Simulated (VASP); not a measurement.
VASP runs on Ho (hcp) share one base input (PBE GGA, plane waves, VASP's PBE PAW potentials (set 64)) and change the settings named in each case.

POSCAR:
```
Ho
1.0
  1.7920320000  -3.0155200000   0.0000000000
  1.7920320000   3.0155200000   0.0000000000
  0.0000000000   0.0000000000   5.7339500000
Ho
2
Cart
  1.7920320000   1.0051753437   1.4334875000
  1.8499755627  -1.0051753437   4.3004625000
```

### KPOINTS
```
Automatic
0
gamma
 11 11 6
```

### INCAR
```
SYSTEM  =  Ho
PREC  =  Accurate; ENCUT  =  400; LREAL  =  F
LASPH  =  T
EDIFF  =  1E-6; NELM  =  100; ALGO  =  Normal
LMAXMIX  =  6
ISMEAR  =  1; SIGMA  =  0.1
GGA  =  PE
ISIF  =  2
LWAVE  =  F; LCHARG  =  F
```

POTCAR, in this order: Ho_3 (PBE.64 set). Program: vasp_std.

```tsv
change	pressure (GPa)	electronic steps
base run	0.47	11
AMIX = 0.2, BMIX = 3.0, IMIX = 1	0.35	(withheld)
AMIX = 0.6, BMIX = 0.0001, IMIX = 4	0.46	10
AMIX = 0.6, BMIX = 1.0, IMIX = 4	0.45	11
AMIX = 1.0, BMIX = 1.0, IMIX = 4	0.44	11
AMIX = 1.0, BMIX = 1.0, IMIX = 1	0.45	10
```

### Question
How many electronic steps belong in the gap?

### Answer

- AMIX = 0.2, BMIX = 3.0, IMIX = 1, electronic steps: 46

Mixing changes the path to self-consistency, not the converged result. The spread in pressure is what is left of the density's error when the energy meets EDIFF.

The 4f electrons are frozen in the core of the lanthanide potential, so the 4f levels and their magnetism are missing.

The crystal is metallic Ho in a distorted hcp structure: the cell is strained, so that it is no longer exactly hexagonal, and atoms are displaced from their ideal sites. Neither was relaxed at this level.
